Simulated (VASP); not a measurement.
```
CELL_PARAMETERS angstrom
      0.00000     2.12000     2.12000
      2.12000     0.00000     2.12000
      2.12000     2.12000     0.00000
ATOMIC_POSITIONS crystal
  Ti 0.00000 0.00000 0.00000
  N  0.50000 0.50000 0.50000
```

Method: r2SCAN meta-GGA, VASP's PBE PAW potentials (set 64) (plane waves; VASP 6.6.1). Numerical set-up: 600 eV cut-off, 14×14×14 Γ-centred mesh, first-order Methfessel-Paxton smearing of 0.10 eV, potentials Ti_sv N.

Each row applies one change to this cell, which was relaxed at other settings and keeps the small stress of the first row; at a fixed cut-off the stress holds a Pulay part, so it need not integrate to ΔE exactly. Stress is in GPa, positive when the cell is compressed.

| change | ΔE (meV/atom) | σxx | σyy | σzz | largest shear component, with its sign (GPa) | largest force (eV/Å) |
|---|---|---|---|---|---|---|
| none | 0.0 | 0.05 | 0.05 | 0.05 | 0.00 | 0.000 |
| isotropic strain of +1.0 % | 7.2 | -8.18 | -8.18 | -8.18 | 0.00 | 0.000 |
| atom 1 (Ti) moved by -0.075 Å along z | ___ | ___ | ___ | ___ | ___ | ___ |
| uniaxial strain of +4.0 % along z | 24.4 | -4.83 | -4.83 | -19.47 | 0.00 | 0.000 |
| atom 2 (N) moved by -0.200 Å along y | ___ | ___ | ___ | ___ | ___ | ___ |
| biaxial strain of -4.0 % in the xz plane | 83.3 | 38.90 | 11.51 | 38.90 | 0.00 | 0.000 |
| atom 1 (Ti) moved by -0.025 Å along z | 1.6 | 0.06 | 0.06 | 0.34 | 0.00 | 0.270 |

Problem. Some entries are withheld; supply them.

Solution. 
- atom 1 (Ti) moved by -0.075 Å along z, ΔE (meV/atom): 15.4
- atom 1 (Ti) moved by -0.075 Å along z, σxx: 0.15
- atom 1 (Ti) moved by -0.075 Å along z, σyy: 0.15
- atom 1 (Ti) moved by -0.075 Å along z, σzz: 2.58
- atom 1 (Ti) moved by -0.075 Å along z, largest shear component, with its sign (GPa): 0.00
- atom 1 (Ti) moved by -0.075 Å along z, largest force (eV/Å): 0.818
- atom 2 (N) moved by -0.200 Å along y, ΔE (meV/atom): 110.6
- atom 2 (N) moved by -0.200 Å along y, σxx: 0.70
- atom 2 (N) moved by -0.200 Å along y, σyy: 18.49
- atom 2 (N) moved by -0.200 Å along y, σzz: 0.70
- atom 2 (N) moved by -0.200 Å along y, largest shear component, with its sign (GPa): 0.00
- atom 2 (N) moved by -0.200 Å along y, largest force (eV/Å): 2.309

Failed runs are left out, and for metals the shear rows, which the mesh's noise covers.

The compound is TiN in the rock salt structure. The cell was not relaxed at this level. The electron count is odd and the run is not spin-polarised, which forces a metal.
